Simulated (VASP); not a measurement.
# H3PdIN (P2_1/m) in VASP: single point with LDA+U

Aim: the single point of H3PdIN with LDA+U.

Everything below comes from runs of VASP 6.6.1. Logs are shortened: lines on timing, memory, paths and dates and some standing lists are left out, and cuts for length are marked.

**1. The structure**

Symmetry: P2_1/m, No. 11, monoclinic system. Conventional cell: a = 4.305 Å, b = 6.030 Å, c = 6.938 Å, α = 90.00°, β = 97.55°, γ = 90.00°. I (site symmetry m) is surrounded by 1 Pd at 2.60 Å and 3 H at 2.69 to 2.71 Å. N (site symmetry m) has 3 H at 1.05 Å as nearest neighbours. H (site symmetry m) is surrounded by 1 N at 1.05 Å. H (site symmetry 1) has 1 N at 1.05 Å as nearest neighbours.

The cell was built by a generator and needn't be a form met in nature.

**2. Single point, LDA+U, collinear spin, typed start**

Contents of INCAR:

```
  ALGO = Normal
  EDIFF = 1E-7
  ENCUT = 520
  ISIF = 2
  ISMEAR = 1
  ISPIN = 2
  LASPH = True
  LCHARG = False
  LDAU = True
  LDAUJ = 0 0 0 0
  LDAUL = 2 -1 -1 -1
  LDAUPRINT = 1
  LDAUTYPE = 2
  LDAUU = 1.54 0 0 0
  LMAXMIX = 4
  LORBIT = 11
  LREAL = False
  LWAVE = False
  MAGMOM = 1 -1 0 0 0 0 0 0 0 0 0 0
  NBANDS = 41
  NELM = 150
  PREC = Accurate
  SIGMA = 0.0262
```

Contents of KPOINTS:

```
k-points
0
Gamma
  4 3 3
```

Contents of POSCAR:

```
H3PdIN
1.0
    4.3052791600      0.0000000000      0.0000000000
    0.0000000000      6.0301217500      0.0000000000
   -0.9119209900      0.0000000000      6.8775731600
Pd I N H
2 2 2 6
Direct
    0.6674300000      0.2500000000      0.0332200000
    0.3325700000      0.7500000000      0.9667800000
    0.0431000000      0.2500000000      0.7681700000
    0.9569000000      0.7500000000      0.2318300000
    0.4612000000      0.2500000000      0.3150000000
    0.5388000000      0.7500000000      0.6850000000
    0.6339230000      0.2500000000      0.4363140000
    0.3660770000      0.7500000000      0.5636860000
    0.3351080000      0.3986260000      0.3138010000
    0.6648920000      0.8986260000      0.6861990000
    0.6648920000      0.6013740000      0.6861990000
    0.3351080000      0.1013740000      0.3138010000
```

Potentials or basis: VASP PAW LDA potentials, release 64 (Pd, I, N, H).

Launch:

```console
cat potpaw_LDA.64/Pd/POTCAR potpaw_LDA.64/I/POTCAR potpaw_LDA.64/N/POTCAR potpaw_LDA.64/H/POTCAR > POTCAR
mpirun -np 1 vasp_std > vasp.out
```

OUTCAR:

```text
EDIFF = 1E-7
   ENCUT = 520
   ISIF = 2
   ISMEAR = 1
   ISPIN = 2
   LASPH = True
   LORBIT = 11
   LREAL = False
   NELM = 150
   PREC = Accurate

 ion  position               nearest neighbor table
   1  0.667  0.250  0.033-   5 2.25   3 2.60   3 3.05   2 3.35   2 3.35   4 3.48   4 3.48
   2  0.333  0.750  0.967-   6 2.25   4 2.60   4 3.05   1 3.35   1 3.35   3 3.48   3 3.48
   3  0.043  0.250  0.768-   1 2.60   1 3.05   2 3.48   2 3.48
   4  0.957  0.750  0.232-   2 2.60   2 3.05   1 3.48   1 3.48
   5  0.461  0.250  0.315-   7 1.05   9 1.05  12 1.05   1 2.25
   6  0.539  0.750  0.685-   8 1.05  10 1.05  11 1.05   2 2.25
   7  0.634  0.250  0.436-   5 1.05
   8  0.366  0.750  0.564-   6 1.05
   9  0.335  0.399  0.314-   5 1.05
  10  0.665  0.899  0.686-   6 1.05
  11  0.665  0.601  0.686-   6 1.05
  12  0.335  0.101  0.314-   5 1.05

  LATTYP: Found a simple monoclinic cell.
 ALAT       =     4.3052791600
 B/A-ratio  =     1.4006343203
 C/A-ratio  =     1.6114558084
 COS(beta)  =    -0.1314430098

  Lattice vectors:

 A1 = (   4.3052791600,   0.0000000000,   0.0000000000)
 A2 = (   0.0000000000,   6.0301217500,   0.0000000000)
 A3 = (  -0.9119209900,   0.0000000000,   6.8775731600)

Analysis of symmetry for initial positions (statically):
=====================================================================
 Subroutine PRICEL returns:
 Original cell was already a primitive cell.

 Routine SETGRP: Setting up the symmetry group for a
 simple monoclinic supercell.

 Subroutine GETGRP returns: Found  4 space group operations
 (whereof  2 operations were pure point group operations)
 out of a pool of  4 trial point group operations.

The static configuration has the point symmetry S_2 .
 The point group associated with its full space group is C_2h.

Analysis of symmetry for dynamics (positions and initial velocities):
=====================================================================
 Subroutine PRICEL returns:
 Original cell was already a primitive cell.

 Routine SETGRP: Setting up the symmetry group for a
 simple monoclinic supercell.

 Subroutine GETGRP returns: Found  4 space group operations
 (whereof  2 operations were pure point group operations)
 out of a pool of  4 trial point group operations.

[... 249 lines left out ...]
 cond. band min:       2.8879284667   @ k =   0.5000   0.0000   0.3333
 fundamental gap:      0.1914562363
 Fermi energy:         2.7184715978

 spin component 1

 k-point     1 :       0.0000    0.0000    0.0000
  band No.  band energies     occupation
      1     -14.2150      1.00000
      2     -14.0564      1.00000
      3      -9.8660      1.00000
      4      -9.7476      1.00000
      5      -5.2663      1.00000
      6      -4.9907      1.00000
[... 549 lines left out ...]
     36       9.9492      0.00000
     37      10.2615      0.00000
 Fermi energy:         2.7184715978

 spin component 2

 k-point     1 :       0.0000    0.0000    0.0000
  band No.  band energies     occupation
      1     -14.2150      1.00000
      2     -14.0564      1.00000
      3      -9.8660      1.00000
      4      -9.7476      1.00000
      5      -5.2663      1.00000
      6      -4.9907      1.00000
[... 549 lines left out ...]
     36       9.9492      0.00000
     37      10.2615      0.00000
 [bands above 37 left out]

------------------------ aborting loop because EDIFF is reached ----------------------------------------

  FORCE on cell =-STRESS in cart. coord.  units (eV):
  Direction    XX          YY          ZZ          XY          YZ          ZX
  --------------------------------------------------------------------------------------
  -------------------------------------------------------------------------------------
  Total       -4.7118089     -7.2154248     -7.5611819      0.0000000      0.0000000      0.2369208
  in kB      -42.2800635    -64.7455420    -67.8480942      0.0000000      0.0000000      2.1259404
  external PRESSURE =     -58.2912332 kB  Pullay stress =       0.0000000 kB

 VOLUME and BASIS-vectors are now :
 -----------------------------------------------------------------------------
  energy-cutoff  :      520.00
  volume of cell :      178.55
      direct lattice vectors                 reciprocal lattice vectors
     4.305279160  0.000000000  0.000000000     0.232272975  0.000000000  0.030797870
     0.000000000  6.030121750  0.000000000     0.000000000  0.165834131  0.000000000
    -0.911920990  0.000000000  6.877573160     0.000000000  0.000000000  0.145400125

 POSITION                                       TOTAL-FORCE (eV/Angst)
 -----------------------------------------------------------------------------------
      2.84318      1.50753      0.22847        -0.725709      0.000000      0.786502
      0.55018      4.52259      6.64910         0.725709      0.000000     -0.786502
     -0.51495      1.50753      5.28315         0.228864      0.000000      0.488417
      3.90831      4.52259      1.59443        -0.228864      0.000000     -0.488417
      1.69834      1.50753      2.16644         0.892535      0.000000     -0.659773
      1.69502      4.52259      4.71114        -0.892535     -0.000000      0.659773
      2.33133      1.50753      3.00078        -0.167908      0.000000     -0.481209
      1.06203      4.52259      3.87679         0.167908      0.000000      0.481209
      1.15657      2.40376      2.15819        -0.163554     -0.813091     -0.007552
      2.23679      5.41882      4.71938         0.163554     -0.813091      0.007552
      2.23679      3.62636      4.71938         0.163554      0.813091      0.007552
      1.15657      0.61130      2.15819        -0.163554      0.813091     -0.007552
 -----------------------------------------------------------------------------------
    total drift:                                0.000000     -0.000000      0.000000

  FREE ENERGIE OF THE ION-ELECTRON SYSTEM (eV)
  ---------------------------------------------------
  free  energy   TOTEN  =       -56.1070194061 eV

  energy  without entropy=      -56.1071938690  energy(sigma->0) =      -56.10707756

 total charge

# of ion       s       p       d       tot
------------------------------------------
    1        0.324   0.263   8.676   9.263
    2        0.324   0.263   8.676   9.263
    3        1.509   2.736   0.031   4.276
    4        1.509   2.736   0.031   4.276
    5        1.205   2.675   0.000   3.880
    6        1.205   2.675   0.000   3.880
    7        0.593   0.077   0.000   0.670
    8        0.593   0.077   0.000   0.670
    9        0.587   0.078   0.000   0.665
   10        0.587   0.078   0.000   0.665
   11        0.587   0.078   0.000   0.665
   12        0.587   0.078   0.000   0.665
--------------------------------------------------
tot          9.612  11.811  17.414  38.837

 magnetization (x)

# of ion       s       p       d       tot
------------------------------------------
    1        0.056   0.006   0.550   0.613
    2       -0.056  -0.006  -0.550  -0.613
    3        0.001   0.022   0.001   0.024
    4       -0.001  -0.022  -0.001  -0.024
    5        0.006   0.040   0.000   0.046
    6       -0.006  -0.040   0.000  -0.046
    7        0.000   0.001   0.000   0.001
    8       -0.000  -0.001   0.000  -0.001
    9       -0.001   0.001   0.000  -0.000
   10        0.001  -0.001   0.000   0.000
   11        0.001  -0.001   0.000   0.000
   12       -0.001   0.001   0.000  -0.000
--------------------------------------------------
tot          0.000   0.000   0.000   0.000
```

OSZICAR:

```text
N       E                     dE             d eps       ncg     rms          rms(c)
DAV:   1     0.256334277339E+03    0.25633E+03   -0.21812E+04  2296   0.106E+03
DAV:   2    -0.398830437029E+02   -0.29622E+03   -0.27898E+03  2616   0.225E+02
DAV:   3    -0.605354038844E+02   -0.20652E+02   -0.20371E+02  2768   0.597E+01
DAV:   4    -0.608326821644E+02   -0.29728E+00   -0.29692E+00  2911   0.787E+00
DAV:   5    -0.608359120658E+02   -0.32299E-02   -0.32295E-02  2791   0.786E-01    0.154E+01
DAV:   6    -0.562632240233E+02    0.45727E+01   -0.10812E+01  2422   0.164E+01    0.744E+00
DAV:   7    -0.562153863302E+02    0.47838E-01   -0.12665E+00  2740   0.555E+00    0.498E+00
DAV:   8    -0.561159857740E+02    0.99401E-01   -0.16177E-01  2669   0.194E+00    0.249E+00
DAV:   9    -0.561066792204E+02    0.93066E-02   -0.33984E-02  2852   0.110E+00    0.644E-01
DAV:  10    -0.561068017773E+02   -0.12256E-03   -0.69048E-03  2765   0.437E-01    0.342E-01
DAV:  11    -0.561068881942E+02   -0.86417E-04   -0.14722E-03  2630   0.224E-01    0.160E-01
DAV:  12    -0.561070053043E+02   -0.11711E-03   -0.32798E-04  2813   0.103E-01    0.615E-02
DAV:  13    -0.561070127110E+02   -0.74068E-05   -0.87741E-05  2927   0.519E-02    0.344E-02
DAV:  14    -0.561070199029E+02   -0.71918E-05   -0.15812E-05  2645   0.204E-02    0.223E-02
DAV:  15    -0.561070191272E+02    0.77572E-06   -0.44175E-06  2935   0.111E-02    0.790E-03
DAV:  16    -0.561070193686E+02   -0.24146E-06   -0.14282E-06  2604   0.528E-03    0.207E-03
DAV:  17    -0.561070194061E+02   -0.37472E-07   -0.39290E-08  1477   0.108E-03
   1 F= -.56107019E+02 E0= -.56107078E+02  d E =0.174463E-03  mag=    -0.0000
```

stdout:

```text
POSCAR found type information on POSCAR PdI N H
 POSCAR found :  4 types and      12 ions
 scaLAPACK will be used
 LDA part: xc-table for (Slater(with rela. corr.)+CA(PZ))
 , standard interpolation
 POSCAR, INCAR and KPOINTS ok, starting setup
 FFT: planning ... GRIDC
 FFT: planning ... GRID_SOFT
 FFT: planning ... GRID
 WAVECAR not read
 entering main loop
```

Wall time 2.9 min (1 thread of Intel Xeon Platinum 8559C (Emerald Rapids), shared host); peak memory 0.34 GiB.

Results:

| Quantity | Value |
| --- | --- |
| Free energy | -56.1070 eV |
| Pressure | -5.8 GPa |
| Largest force | 1.110 eV/Å |
| Band gap on the k mesh | 0.19 eV, indirect (least direct gap 0.55 eV) |
| Net moment | 0.00 μB per cell |
| Site moments | Pd +0.61, -0.61; I +0.02, -0.02; N +0.05, -0.05; H +0.00, -0.00 μB |
| Valence electrons inside the program's atomic spheres | Pd 9.26; I 4.28; N 3.88; H 0.67 |

Forces in eV/Å, atoms in the order of the input:
```
Pd  -0.726  0.000  0.787
Pd   0.726  0.000 -0.787
I    0.229  0.000  0.488
I   -0.229  0.000 -0.488
N    0.893  0.000 -0.660
N   -0.893  0.000  0.660
H   -0.168  0.000 -0.481
H    0.168  0.000  0.481
H   -0.164 -0.813 -0.008
H    0.164 -0.813  0.008
H    0.164  0.813  0.008
H   -0.164  0.813 -0.008
```

Stress tensor (GPa, compression positive):
```
-4.23  0.00  0.21
 0.00 -6.47  0.00
 0.21  0.00 -6.78
```

Eigenvalues of the final occupation matrices:
| site | spin | trace | eigenvalues |
| --- | --- | --- | --- |
| site 1 d | 1 | 4.63 | 0.91 0.92 0.93 0.93 0.94 |
| site 1 d | 2 | 4.08 | 0.38 0.92 0.92 0.93 0.93 |
| site 2 d | 1 | 4.08 | 0.38 0.92 0.92 0.93 0.93 |
| site 2 d | 2 | 4.63 | 0.91 0.92 0.93 0.93 0.94 |

Caveat: spin-orbit coupling is left out, which moves the levels of the heavy elements; an odd mesh through Γ misses points on the zone boundary, where band edges often lie; forces of over 1 eV/Å show positions far from the minimum, so gaps and moduli don't describe the material at rest.
